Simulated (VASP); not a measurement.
Calculation: PBEsol GGA with spin-orbit coupling, VASP's PBE PAW potentials (set 64) (plane waves; VASP).

A VASP calculation is set up with these files.

INCAR:
```
LMAXMIX  =  4
ALGO  =  Normal   # blocked Davidson
ISMEAR  =  0   # Gaussian
EDIFF  =  1E-6   # SCF stop (eV)
MAGMOM  =  0 0 2.9 0 0 0.3
ENCUT  =  400   # plane-wave cut-off (eV)
LORBIT  =  11   # lm-projected
PREC  =  Accurate
NELM  =  100   # most electronic steps
LREAL  =  .False.
LASPH  =  .True.
LSORBIT  =  .True.
GGA  =  PS
SYSTEM  =  FePd
LWAVE  =  .False.
GGA_COMPAT  =  .False.
SIGMA  =  0.05   # width (eV)
LCHARG  =  .False.
```

**KPOINTS_OPT**
```
k-points along high-symmetry lines
5
Line-mode
Reciprocal
  0.000000   0.000000   0.000000 ! GAMMA
  0.000000   0.500000   0.000000 ! X

  0.000000   0.500000   0.000000 ! X
  0.500000   0.500000   0.000000 ! M

  0.500000   0.500000   0.000000 ! M
  0.000000   0.000000   0.000000 ! GAMMA

  0.000000   0.000000   0.000000 ! GAMMA
  0.000000   0.000000   0.500000 ! Z

  0.000000   0.000000   0.500000 ! Z
  0.000000   0.500000   0.500000 ! R

  0.000000   0.500000   0.500000 ! R
  0.500000   0.500000   0.500000 ! A

  0.500000   0.500000   0.500000 ! A
  0.000000   0.000000   0.500000 ! Z

  0.000000   0.500000   0.000000 ! X
  0.000000   0.500000   0.500000 ! R

  0.500000   0.500000   0.000000 ! M
  0.500000   0.500000   0.500000 ! A
```

POSCAR:
```
FePd
1
    2.6645250515     0.0000000000     0.0000000000
    0.0000000000     2.6645250515     0.0000000000
    0.0000000000    -0.0000000000     3.7064637313
Fe Pd
1 1
Direct
  0.0000000000   0.0000000000   0.0000000000
  0.5000000000   0.5000000000   0.5000000000
```

**KPOINTS**
```
Regular mesh
0
G
 12 12 9
```

POTCAR, in this order: Fe Pd (PBE.64 set). Program: vasp_ncl.

### Question
Predict the energy per atom (σ→0), band gap (over mesh and band path).

### Answer

```yaml
energy per atom (σ→0): -7.496 eV/atom
band gap (over mesh and band path): none (metal, semimetal or under 0.01 eV)
```

### OSZICAR
```
...
DAV:  27    -0.149932046774E+02   -0.12042E-05   -0.67707E-05 11730   0.787E-02    0.276E-03
DAV:  28    -0.149932024034E+02    0.22740E-05   -0.69706E-05 11592   0.823E-02    0.254E-03
DAV:  29    -0.149932013687E+02    0.10347E-05   -0.20168E-05 11724   0.468E-02    0.134E-03
DAV:  30    -0.149932011498E+02    0.21891E-06   -0.13948E-05 11796   0.356E-02    0.117E-03
DAV:  31    -0.149932010728E+02    0.77026E-07   -0.11574E-05 11694   0.317E-02    0.111E-03
DAV:  32    -0.149932006984E+02    0.37436E-06   -0.63703E-06 11632   0.236E-02
   1 F= -.14993201E+02 E0= -.14992013E+02  d E =-.237627E-02  mag=    -0.0000     0.0000     3.2430
       N       E                     dE             ncg
```

The compound is FePd in the L1_0 structure. It was relaxed first.
